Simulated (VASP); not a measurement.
Input:

```yaml
crystal:
  lattice:
    - [0.00000, 2.87361, 2.87361]
    - [2.87361, 0.00000, 2.87361]
    - [2.87361, 2.87361, 0.00000]
  atoms:
    - { symbol: Mg, position: [0.25000, 0.25000, 0.25000] }
    - { symbol: Mg, position: [0.75000, 0.75000, 0.75000] }
    - { symbol: Si, position: [0.00000, 0.00000, 0.00000] }
```

Method: r2SCAN meta-GGA, VASP's PBE PAW potentials (set 64) (plane waves; VASP). Run with 480 eV cut-off, 6×6×6 Γ-centred mesh, Gaussian smearing of 0.050 eV, potentials Mg Si.

Predict the energy per atom (σ→0), pressure, band gap (on the k-mesh) with the smallest direct gap where there is one.

The band gap (on the k-mesh) is none (metal, semimetal or under 0.01 eV) and the energy per atom (σ→0) is -5.497 eV/atom. The pressure is 30.04 GPa.

Only differences to runs with the same potentials and settings are physical.

The compound is Mg2Si in the antifluorite structure. It was relaxed first under an external pressure of 30 GPa. The k-mesh is coarse (spacing up to 0.32 per Å, 2π included), so the numbers may not be converged in it.
